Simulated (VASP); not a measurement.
VASP runs on FeCo (space group Pm-3m) share one base input (LDA (Ceperley-Alder, Perdew-Zunger), plane waves, VASP's LDA PAW potentials (set 64)) and change the settings named in each case.

KPOINTS:
```
Regular mesh
0
G
  15 15 15
0 0 0
```

**INCAR**
```
SYSTEM = FeCo
PREC = Accurate
ENCUT = 300
EDIFF = 1E-6
NELM = 100
ALGO = Normal
LREAL = .FALSE.
LASPH = .TRUE.
ISMEAR = -1
SIGMA = 0.1
LMAXMIX = 4
LWAVE = .FALSE.
LCHARG = .FALSE.
ISIF = 2
ISPIN = 2
LORBIT = 11
```

### POSCAR
```
FeCo
1
    2.8086520000     0.0000000000     0.0000000000
    0.0000000000     2.8086520000     0.0000000000
    0.0000000000     0.0000000000     2.8086520000
Fe Co
1 1
Direct
  0.0000000000   0.0000000000   0.0000000000
  0.5000000000   0.5000000000   0.5000000000
```

POTCAR, in this order: Fe Co (LDA.64 set). Program: vasp_std. The INCAR's line for the spin-polarised start is left out here.

Problem. The input is changed, and against the base run the energy per atom (σ→0) falls by 0.124 eV/atom; the pressure drops by 1.02 GPa; the cell moment goes up by 0.05 μB. What was changed between the two runs?
A. KPOINTS 18×18×18 Γ-centred mesh
B. KPOINTS 1×1×1 Γ-centred mesh
C. KPOINTS 11×11×11 Γ-centred mesh
D. KPOINTS 3×3×3 Γ-centred mesh

Solution. D, KPOINTS 3×3×3 Γ-centred mesh

At this cut-off the stress carries a Pulay error, which pulls relaxed volumes low. The run has a spin-polarised start.

The structure comes from a computed database's FeCo entry; how it stands against other phases isn't given here. The cell was not relaxed at this level, and it may have been scaled. The spin order is the one that the start imposed; others were not tried in this run.
